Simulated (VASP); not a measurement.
Level of theory: PBE GGA, VASP's PBE PAW potentials (set 64) (plane waves; VASP).

A VASP calculation is set up with these files.

### POSCAR
```
NiTe
1
    3.9903400000     0.0000000000     0.0000000000
   -1.9951700000     3.4557360000     0.0000000000
    0.0000000000     0.0000000000     5.2935600000
Ni Te
2 2
Direct
  0.0000000000   0.0000000000   0.0000000000
  0.0000000000   0.0000000000   0.5000000000
  0.3333330000   0.6666670000   0.2500000000
  0.6666670000   0.3333330000   0.7500000000
```

KPOINTS:
```
Automatic mesh
0
Gamma
7 7 5
0 0 0
```

INCAR:
```
ALGO = Normal
EDIFF = 1E-6
ENCUT = 400
GGA = PE
ISIF = 2
ISMEAR = 1
LASPH = T
LCHARG = F
LMAXMIX = 4
LREAL = F
LWAVE = F
NELM = 100
PREC = Accurate
SIGMA = 0.1
SYSTEM = NiTe
```

POTCAR, in this order: Ni Te (PBE.64 set). Program: vasp_std.

What VASP printed:

File OSZICAR:
```
       N       E                     dE             d eps       ncg     rms          rms(c)
DAV:   1     0.172620913924E+03    0.17262E+03   -0.11699E+04   960   0.137E+03
DAV:   2    -0.746378612894E+01   -0.18008E+03   -0.17355E+03   964   0.303E+02
DAV:   3    -0.185048104012E+02   -0.11041E+02   -0.10571E+02  1128   0.877E+01
DAV:   4    -0.188857219833E+02   -0.38091E+00   -0.37900E+00  1092   0.161E+01
DAV:   5    -0.188998064946E+02   -0.14085E-01   -0.14081E-01  1228   0.317E+00    0.164E+01
DAV:   6    -0.203796845053E+02   -0.14799E+01   -0.20089E+01  1084   0.808E+01    0.161E+01
DAV:   7    -0.179632334523E+02    0.24165E+01   -0.83926E+00  1080   0.650E+01    0.564E+00
DAV:   8    -0.180121712727E+02   -0.48938E-01   -0.98961E-01   996   0.560E+00    0.273E+00
DAV:   9    -0.179749063179E+02    0.37265E-01   -0.10704E-01  1108   0.594E+00    0.153E+00
DAV:  10    -0.179753089105E+02   -0.40259E-03   -0.53630E-03  1008   0.592E-01    0.129E+00
DAV:  11    -0.179726177327E+02    0.26912E-02   -0.24417E-03  1428   0.602E-01    0.540E-01
DAV:  12    -0.179719518858E+02    0.66585E-03   -0.22716E-03  1444   0.636E-01    0.750E-02
DAV:  13    -0.179719647602E+02   -0.12874E-04   -0.16741E-04  1036   0.977E-02    0.108E-01
DAV:  14    -0.179719642733E+02    0.48687E-06   -0.20606E-06   828   0.151E-02
   1 F= -.17971964E+02 E0= -.17970684E+02  d E =-.384049E-02
```

OUTCAR:
```
------------------------ aborting loop because EDIFF is reached ----------------------------------------
  FORCE on cell =-STRESS in cart. coord.  units (eV):
  Direction    XX          YY          ZZ          XY          YZ          ZX
  --------------------------------------------------------------------------------------
  Total        0.9050325      0.9050326      0.2937431     -0.0000000      0.0000000      0.0000000
  in kB       19.8644455     19.8644477      6.4473301     -0.0000000      0.0000000      0.0000000
  external PRESSURE =      15.3920744 kB  Pullay stress =       0.0000000 kB
  volume of cell :       73.00
      direct lattice vectors                 reciprocal lattice vectors
     3.990340000  0.000000000  0.000000000     0.250605212  0.144686978  0.000000000
    -1.995170000  3.455736000  0.000000000     0.000000000  0.289373957  0.000000000
     0.000000000  0.000000000  5.293560000     0.000000000  0.000000000  0.188908787
  FREE ENERGIE OF THE ION-ELECTRON SYSTEM (eV)
  ---------------------------------------------------
  free  energy   TOTEN  =       -17.9719642733 eV

  energy  without entropy=      -17.9681237825  energy(sigma->0) =      -17.97068411
```
(Selected blocks of OUTCAR.)

The structure comes from a computed database's NiTe entry (P6_3/mmc); how it stands against other phases isn't given here. The cell was not relaxed at this level. The run is not spin-polarised, so no magnetic state was tried.
